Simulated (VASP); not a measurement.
# NaLaTe2 (CuAu-ordered zincblende type (invented)) (P-4m2) in VASP: a series of runs, part 2 of 2

VASP 6.6.1. Earlier steps stand in the parts before.

### Step 3. Single point, PBEsol (strain zz of +0.005, then relaxed in part)

The input, INCAR:

```
SYSTEM = NaLaTe2
PREC     = Accurate       ! precision mode
ENCUT    = 520            ! plane-wave cutoff, eV
EDIFF    = 1E-6           ! SCF threshold, eV
ISMEAR   = 0              ! smearing method
SIGMA    = 0.01           ! smearing width, eV
LREAL    = .FALSE.        ! projectors in reciprocal space
LASPH    = .TRUE.         ! aspherical terms in the spheres
NELM     = 100            ! most SCF steps
ALGO     = Normal         ! electronic algorithm
ISIF     = 2              ! what is computed and relaxed
LWAVE    = .FALSE.        ! write WAVECAR
LCHARG   = .FALSE.        ! write CHGCAR
GGA      = PS             ! functional
NBANDS   = 23             ! bands
```

The input, KPOINTS:

```
regular mesh
0
G
  4 4 4
  0 0 0
```

The input, POSCAR:

```
NaLaTe2
1.0
    4.9909297190      0.0000000000      0.0000000000
    0.0000000000      4.9909297190      0.0000000000
    0.0000000000      0.0000000000      7.2645971956
Na La Te
1 1 2
Direct
    0.0000000000      0.0000000000      0.0000000000
    0.5000000000      0.5000000000      0.5000000000
    0.0000000000      0.5000000000      0.2550275823
    0.5000000000      0.0000000000      0.7449724177
```

Potentials or basis: VASP PAW PBE potentials, release 64 (Na_pv, La, Te).

Run with:

```
$ cat potpaw_PBE.64/Na_pv/POTCAR potpaw_PBE.64/La/POTCAR potpaw_PBE.64/Te/POTCAR > POTCAR
$ mpirun -np 1 vasp_std > vasp.out
```

OUTCAR:

```text
SYSTEM = NaLaTe2
   PREC = Accurate
   ENCUT = 520
   EDIFF = 1E-6
   ISMEAR = 0
   LREAL = .FALSE.
   LASPH = .TRUE.
   NELM = 100
   ISIF = 2
   GGA = PS

 ion  position               nearest neighbor table
   1  0.000  0.000  0.000-   3 3.11   4 3.11   3 3.11   4 3.11
   2  0.500  0.500  0.500-   3 3.07   4 3.07   4 3.07   3 3.07
   3  0.000  0.500  0.255-   2 3.07   2 3.07   1 3.11   1 3.11
   4  0.500  0.000  0.745-   2 3.07   2 3.07   1 3.11   1 3.11

  LATTYP: Found a simple tetragonal cell.
 ALAT       =     4.9909297190
 C/A-ratio  =     1.4555599066

  Lattice vectors:

 A1 = (   4.9909297190,   0.0000000000,   0.0000000000)
 A2 = (   0.0000000000,   4.9909297190,   0.0000000000)
 A3 = (   0.0000000000,   0.0000000000,   7.2645971956)

Analysis of symmetry for initial positions (statically):
=====================================================================
 Subroutine PRICEL returns:
 Original cell was already a primitive cell.

 Routine SETGRP: Setting up the symmetry group for a
 simple tetragonal supercell.

 Subroutine GETGRP returns: Found  8 space group operations
 (whereof  8 operations were pure point group operations)
 out of a pool of 16 trial point group operations.

The static configuration has the point symmetry D_2d.

Analysis of symmetry for dynamics (positions and initial velocities):
=====================================================================
 Subroutine PRICEL returns:
 Original cell was already a primitive cell.

 Routine SETGRP: Setting up the symmetry group for a
 simple tetragonal supercell.

 Subroutine GETGRP returns: Found  8 space group operations
 (whereof  8 operations were pure point group operations)
 out of a pool of 16 trial point group operations.

The dynamic configuration has the point symmetry D_2d.

 Subroutine INISYM returns: Found  8 space group operations
[... 111 lines left out ...]
   IALGO  =     38    algorithm
   IMIX   =      4    mixing-type and parameters
     AMIX     =   0.40;   BMIX     =  1.00
     AMIX_MAG =   1.60;   BMIX_MAG =  1.00
  volume/ion in A,a.u.               =      45.24       305.29
  Fermi-wavevector in a.u.,A,eV,Ry     =   0.899340  1.699506 11.004554  0.808812
  Thomas-Fermi vector in A             =   2.022161
   LORBIT       =      0    0 simple, 1 ext, 2 COOP (PROOUT), +10 PAW based schemes
   GGA     = PS    functional components
   LHFCALC =     F    Hartree Fock is set to
   AEXX    =    0.0000 exact exchange contribution
   IVDW    =     0    specifies the selected vdW correction
   LEPSILON=     F    determine dielectric tensor
   LRPA    =     F    only Hartree local field effects (RPA)
 non-spin polarized calculation
 Gauss-broadening in eV      SIGMA  =   0.01
  energy-cutoff  :      520.00
  volume of cell :      180.96
 maximum number of plane-waves:      4895
 NGX is ok and might be reduce to    40
   NGX = 19   NGY = 19   NGZ = 27

 number of electron      29.9999986 magnetization

 Free energy of the ion-electron system (eV)
  ---------------------------------------------------
  ext. energy  EPLUGINS =         0.00000000
  ---------------------------------------------------
  free energy    TOTEN  =       -17.94937183 eV

  energy without entropy =      -17.94937183  energy(sigma->0) =      -17.94937183

 E-fermi :   1.6271     XC(G=0):  -7.3636

 val. band max:        1.5089772776   @ k =   0.0000   0.0000   0.5000
 cond. band min:       3.6628674744   @ k =   0.0000   0.0000   0.0000
 fundamental gap:      2.1538901968
 Fermi energy:         1.6270532798

 k-point     1 :       0.0000    0.0000    0.0000
  band No.  band energies     occupation
      1     -30.5641      2.00000
      2     -21.2503      2.00000
      3     -21.2503      2.00000
      4     -21.2429      2.00000
      5     -14.3760      2.00000
      6     -14.2572      2.00000
[... 457 lines left out ...]
     22       4.3142      0.00000
     23       4.3193      0.00000

------------------------ aborting loop because EDIFF is reached ----------------------------------------

  FORCE on cell =-STRESS in cart. coord.  units (eV):
  Direction    XX          YY          ZZ          XY          YZ          ZX
  --------------------------------------------------------------------------------------
  -------------------------------------------------------------------------------------
  Total       -0.0829913     -0.0829913     -0.1172149      0.0000000      0.0000000      0.0000000
  in kB       -0.7347991     -0.7347991     -1.0378127      0.0000000      0.0000000      0.0000000
  external PRESSURE =      -0.8358036 kB  Pullay stress =       0.0000000 kB

 VOLUME and BASIS-vectors are now :
 -----------------------------------------------------------------------------
  energy-cutoff  :      520.00
  volume of cell :      180.96
      direct lattice vectors                 reciprocal lattice vectors
     4.990929719  0.000000000  0.000000000     0.200363471  0.000000000  0.000000000
     0.000000000  4.990929719  0.000000000     0.000000000  0.200363471  0.000000000
     0.000000000  0.000000000  7.264597196     0.000000000  0.000000000  0.137653881

 POSITION                                       TOTAL-FORCE (eV/Angst)
 -----------------------------------------------------------------------------------
      0.00000      0.00000      0.00000         0.000000      0.000000      0.000000
      2.49546      2.49546      3.63230         0.000000     -0.000000      0.000000
      0.00000      2.49546      1.85267         0.000000      0.000000      0.002559
      2.49546      0.00000      5.41192         0.000000      0.000000     -0.002559
 -----------------------------------------------------------------------------------
    total drift:                                0.000000      0.000000     -0.000000

  FREE ENERGIE OF THE ION-ELECTRON SYSTEM (eV)
  ---------------------------------------------------
  free  energy   TOTEN  =       -17.9493718294 eV

  energy  without entropy=      -17.9493718294  energy(sigma->0) =      -17.94937183
```

It took 62 s on 1 thread of AMD EPYC 9R45 (Zen 5), shared host; peak memory 0.31 GiB.

What came out:

```
Free energy            : -17.9494 eV
Pressure               : -0.1 GPa
Band gap on the k mesh : 2.15 eV (least direct gap 2.30 eV)
```

Forces on the atoms (eV/Å):
```
Na   0.000  0.000  0.000
La   0.000  0.000  0.000
Te   0.000  0.000  0.003
Te   0.000  0.000 -0.003
```

Caveat: the cell differs from its parent crystal (strain zz of +0.005, then relaxed in part); the PAW data sets were made with another functional, which shifts forces and pressure a little; spin-orbit coupling is left out, which moves the levels of the heavy elements. A k mesh can miss the band edges.

### Step 4. Single point, PBEsol

This run uses another cell than the first one, of 45.01 Å³/atom.

The input, INCAR:

```
PREC = Accurate ; ENCUT = 520
EDIFF = 1E-6 ; ISMEAR = 0
SIGMA = 0.01 ; LREAL = False
LASPH = True ; NELM = 80
ALGO = Normal ; ISIF = 2
LWAVE = False ; LCHARG = False
GGA = PS ; NBANDS = 23
```

The input, KPOINTS:

```
Automatic mesh
0
Gamma
  6 6 4
```

The input, POSCAR:

```
NaLaTe2
1.0
    4.9909297190      0.0000000000      0.0000000000
    0.0000000000      4.9909297190      0.0000000000
    0.0000000000      0.0000000000      7.2284549210
Na La Te
1 1 2
Direct
    0.0000000000      0.0000000000      0.0000000000
    0.5000000000      0.5000000000      0.5000000000
    0.0000000000      0.5000000000      0.2543341028
    0.5000000000      0.0000000000      0.7456658972
```

Run with:

```
$ cat potpaw_PBE.64/Na_pv/POTCAR potpaw_PBE.64/La/POTCAR potpaw_PBE.64/Te/POTCAR > POTCAR
$ mpirun -np 1 vasp_std > vasp.out
```

Wall time 98 s (1 thread of AMD EPYC 9R45 (Zen 5), shared host); peak memory 0.35 GiB.

It converged, with:

```yaml
Free_energy: -17.9513 eV
Pressure: 0.0 GPa
Band_gap_on_the_k_mesh: 2.16 eV (least direct gap 2.32 eV)
```

Forces in eV/Å, atoms in the order of the input:
```
Na   0.000  0.000  0.000
La   0.000  0.000  0.000
Te   0.000  0.000  0.003
Te   0.000  0.000 -0.003
```

Levels at points of the mesh, in eV from the valence-band top:
| k point | band 13 | band 14 | band 15 | band 16 | band 17 | band 18 |
| --- | --- | --- | --- | --- | --- | --- |
| (0.00, 0.00, 0.00) | -0.84 | -0.15 | -0.15 | 2.16 | 2.61 | 2.73 |
| (0.50, 0.00, 0.00) | -0.83 | -0.48 | -0.30 | 2.53 | 2.65 | 2.68 |
| (0.50, 0.50, 0.00) | -0.44 | -0.44 | -0.42 | 2.35 | 2.35 | 2.69 |
| (0.00, 0.00, 0.50) | -1.05 | 0.00 | 0.00 | 2.48 | 2.66 | 2.72 |
| (0.50, 0.00, 0.50) | -0.84 | -0.37 | -0.29 | 2.62 | 2.65 | 2.67 |
| (0.50, 0.50, 0.50) | -0.79 | -0.43 | -0.43 | 2.46 | 2.46 | 2.67 |

Caveat: the PAW data sets were made with another functional, which shifts forces and pressure a little; spin-orbit coupling is left out, which moves the levels of the heavy elements. A k mesh can miss the band edges.

### Step 5. Relaxation of the atoms, PBEsol (strain zz of -0.005)

The input, INCAR:

```
PREC     = Accurate       # precision mode
ENCUT    = 520            # plane-wave cutoff, eV
EDIFF    = 1E-6           # SCF threshold, eV
ISMEAR   = 0              # smearing method
SIGMA    = 0.01           # smearing width, eV
LREAL    = False          # projectors in reciprocal space
LASPH    = True           # aspherical terms in the spheres
NELM     = 80             # most SCF steps
ALGO     = Normal         # electronic algorithm
ISIF     = 2              # what is computed and relaxed
LWAVE    = False          # write WAVECAR
LCHARG   = False          # write CHGCAR
GGA      = PS             # functional
IBRION   = 2              # ionic algorithm
NSW      = 50             # ionic steps
EDIFFG   = -0.002         # ionic threshold
```

The input, KPOINTS:

```
regular mesh
0
Gamma
  4 4 4
```

Edit POSCAR of step 4 so:

```diff
@@ -4,3 +4,3 @@
     0.0000000000      4.9909297190      0.0000000000
-    0.0000000000      0.0000000000      7.2284549210
+    0.0000000000      0.0000000000      7.1923126464
 Na La Te
```

Potentials or basis: VASP PAW PBE potentials, release 64 (Na_pv, La, Te).

Run with:

```
$ cat potpaw_PBE.64/Na_pv/POTCAR potpaw_PBE.64/La/POTCAR potpaw_PBE.64/Te/POTCAR > POTCAR
$ mpirun -np 1 vasp_std > vasp.out
```

OUTCAR:

```text
PREC = Accurate
   ENCUT = 520
   EDIFF = 1E-6
   ISMEAR = 0
   LREAL = False
   LASPH = True
   NELM = 80
   ISIF = 2
   GGA = PS
   IBRION = 2
   NSW = 50
   EDIFFG = -0.002

 ion  position               nearest neighbor table
   1  0.000  0.000  0.000-   3 3.09   4 3.09   3 3.09   4 3.09
   2  0.500  0.500  0.500-   3 3.06   4 3.06   4 3.06   3 3.06
   3  0.000  0.500  0.254-   2 3.06   2 3.06   1 3.09   1 3.09
   4  0.500  0.000  0.746-   2 3.06   2 3.06   1 3.09   1 3.09

  LATTYP: Found a simple tetragonal cell.
 ALAT       =     4.9909297190
 C/A-ratio  =     1.4410767234

  Lattice vectors:

 A1 = (   4.9909297190,   0.0000000000,   0.0000000000)
 A2 = (   0.0000000000,   4.9909297190,   0.0000000000)
 A3 = (   0.0000000000,   0.0000000000,   7.1923126464)

Analysis of symmetry for initial positions (statically):
=====================================================================
 Subroutine PRICEL returns:
 Original cell was already a primitive cell.

 Routine SETGRP: Setting up the symmetry group for a
 simple tetragonal supercell.

 Subroutine GETGRP returns: Found  8 space group operations
 (whereof  8 operations were pure point group operations)
 out of a pool of 16 trial point group operations.

The static configuration has the point symmetry D_2d.

Analysis of symmetry for dynamics (positions and initial velocities):
=====================================================================
 Subroutine PRICEL returns:
 Original cell was already a primitive cell.

 Routine SETGRP: Setting up the symmetry group for a
 simple tetragonal supercell.

 Subroutine GETGRP returns: Found  8 space group operations
 (whereof  8 operations were pure point group operations)
 out of a pool of 16 trial point group operations.

The dynamic configuration has the point symmetry D_2d.
[... 101 lines left out ...]
   NFREE  =      1    steps in history (QN), initial steepest desc. (CG)
   ISIF   =      2    stress and relaxation
   ISYM   =      2    0-nonsym 1-usesym 2-fastsym
   POTIM  = 0.5000    time-step for ionic-motion
   TEBEG  =    0.0;   TEEND  =   0.0 temperature during run
   PSTRESS=    0.0 pullay stress
   NELECT =      30.0000    total number of electrons
   NUPDOWN=      -1.0000    fix difference up-down
   EMIN   =  10.00;   EMAX   =-10.00  energy-range for DOS
   EFERMI =   0.00;   METHOD = LEGACY
   ISMEAR =     0;   SIGMA  =   0.01  broadening in eV -4-tet -1-fermi 0-gaus
   EFERMI_NEDOS =   21; number of points for ismear=-14 and -15
   IALGO  =     38    algorithm
   IMIX   =      4    mixing-type and parameters
     AMIX     =   0.40;   BMIX     =  1.00
     AMIX_MAG =   1.60;   BMIX_MAG =  1.00
  volume/ion in A,a.u.               =      44.79       302.25
  Fermi-wavevector in a.u.,A,eV,Ry     =   0.902343  1.705180 11.078163  0.814222
  Thomas-Fermi vector in A             =   2.025534
   LORBIT       =      0    0 simple, 1 ext, 2 COOP (PROOUT), +10 PAW based schemes
   GGA     = PS    functional components
   LHFCALC =     F    Hartree Fock is set to
   AEXX    =    0.0000 exact exchange contribution
   IVDW    =     0    specifies the selected vdW correction
   LEPSILON=     F    determine dielectric tensor
   LRPA    =     F    only Hartree local field effects (RPA)
 conjugate gradient relaxation of ions
 non-spin polarized calculation
 Gauss-broadening in eV      SIGMA  =   0.01
  energy-cutoff  :      520.00
  volume of cell :      179.16
 maximum number of plane-waves:      4858
 NGX is ok and might be reduce to    40
   NGX = 19   NGY = 19   NGZ = 27

--------------------------------------- Ionic step        1  -------------------------------------------

 number of electron      29.9999988 magnetization

 Free energy of the ion-electron system (eV)
  ---------------------------------------------------
  ext. energy  EPLUGINS =         0.00000000
  ---------------------------------------------------
  free energy    TOTEN  =       -17.94924698 eV

  energy without entropy =      -17.94924698  energy(sigma->0) =      -17.94924698

------------------------ aborting loop because EDIFF is reached ----------------------------------------

  FORCE on cell =-STRESS in cart. coord.  units (eV):
  Direction    XX          YY          ZZ          XY          YZ          ZX
  --------------------------------------------------------------------------------------
  -------------------------------------------------------------------------------------
  Total        0.1629400      0.1629400      0.1544784      0.0000000      0.0000000      0.0000000
  in kB        1.4571582      1.4571582      1.3814875      0.0000000      0.0000000      0.0000000
  external PRESSURE =       1.4319346 kB  Pullay stress =       0.0000000 kB
[... 63 lines left out ...]
--------------------------------------- Ionic step        3  -------------------------------------------

 number of electron      29.9999988 magnetization

 Free energy of the ion-electron system (eV)
  ---------------------------------------------------
  ext. energy  EPLUGINS =         0.00000000
  ---------------------------------------------------
  free energy    TOTEN  =       -17.94936948 eV

  energy without entropy =      -17.94936948  energy(sigma->0) =      -17.94936948

 E-fermi :   1.6494     XC(G=0):  -7.4040

 val. band max:        1.5634349948   @ k =   0.0000   0.0000   0.5000
 cond. band min:       3.7341726679   @ k =   0.0000   0.0000   0.0000
 fundamental gap:      2.1707376731
 Fermi energy:         1.6493981349

 k-point     1 :       0.0000    0.0000    0.0000
  band No.  band energies     occupation
      1     -30.4894      2.00000
      2     -21.1577      2.00000
      3     -21.1577      2.00000
      4     -21.1515      2.00000
      5     -14.3062      2.00000
      6     -14.1859      2.00000
[... 416 lines left out ...]
  FREE ENERGIE OF THE ION-ELECTRON SYSTEM (eV)
  ---------------------------------------------------
  free  energy   TOTEN  =       -17.9493694846 eV

  energy  without entropy=      -17.9493694846  energy(sigma->0) =      -17.94936948

 reached required accuracy - stopping structural energy minimisation
```

CONTCAR:

```text
NaLaTe2
   1.00000000000000
     4.9909297190000004    0.0000000000000000    0.0000000000000000
     0.0000000000000000    4.9909297190000004    0.0000000000000000
     0.0000000000000000    0.0000000000000000    7.1923126463999996
  Na              La              Te
     1     1     2
Direct
     0.0000000000000000    0.0000000000000000    0.0000000000000000
     0.5000000000000000    0.5000000000000000    0.5000000000000000
     0.0000000000000000    0.5000000000000000    0.2536622338088093
     0.5000000000000000    0.0000000000000000    0.7463377661911909

  0.00000000E+00  0.00000000E+00  0.00000000E+00
  0.00000000E+00  0.00000000E+00  0.00000000E+00
  0.00000000E+00  0.00000000E+00  0.00000000E+00
  0.00000000E+00  0.00000000E+00  0.00000000E+00
```

Wall time 82 s (1 thread of AMD EPYC 9R45 (Zen 5), shared host); peak memory 0.3 GiB.

Results:

```yaml
Free_energy: -17.9494 eV
Energy_gained_by_relaxing: 0.0 meV/atom
Ionic_steps: 3
Pressure_after_relaxing: 0.1 GPa
Band_gap_on_the_k_mesh: 2.17 eV (least direct gap 2.33 eV)
```

The path:
| step | energy change (eV) | largest force (eV/Å) | pressure (GPa) |
| --- | --- | --- | --- |
| 1 | 0.0000 | 0.0250 | 0.14 |
| 2 | -0.0001 | 0.0192 | 0.13 |
| 3 | -0.0001 | 0.0008 | 0.10 |

Final structure:
```
Na La Te
1.0
     4.99093    0.00000    0.00000
     0.00000    4.99093    0.00000
     0.00000    0.00000    7.19231
Na La Te
1 1 2
Direct
  0.00000 0.00000 0.00000
  0.50000 0.50000 0.50000
  0.00000 0.50000 0.25366
  0.50000 0.00000 0.74634
```

Caveat: the cell differs from its parent crystal (strain zz of -0.005); the PAW data sets were made with another functional, which shifts forces and pressure a little; spin-orbit coupling is left out, which moves the levels of the heavy elements. A k mesh can miss the band edges.

### Step 6. The runs side by side

| task | cell | k mesh | gap on the mesh (eV) | pressure (GPa) |
| --- | --- | --- | --- | --- |
| single point | a = 4.991, b = 4.991, c = 7.192 Å, 4 atoms | 4 × 4 × 4 | 2.17 | 0.1 |
| single point | a = 4.991, b = 4.991, c = 7.265 Å, 4 atoms | 4 × 4 × 4 | 2.15 | -0.1 |
| single point | a = 4.991, b = 4.991, c = 7.228 Å, 4 atoms | 6 × 6 × 4 | 2.16 | 0.0 |
| relaxation of the atoms | atoms relaxed from a = 4.991, b = 4.991, c = 7.192 Å, 4 atoms | 4 × 4 × 4 | 2.17 | 0.1 |

Alike in all rows: level PBEsol; potentials or basis VASP PAW PBE potentials, release 64 (Na_pv, La, Te); no spin polarisation; cutoff (eV) 520; smearing gaussian 0.01 eV.

Caveats: the PAW data sets were made with another functional, which shifts forces and pressure a little; spin-orbit coupling is left out, which moves the levels of the heavy elements.

Absolute energies hang on the potentials; compare differences alone.
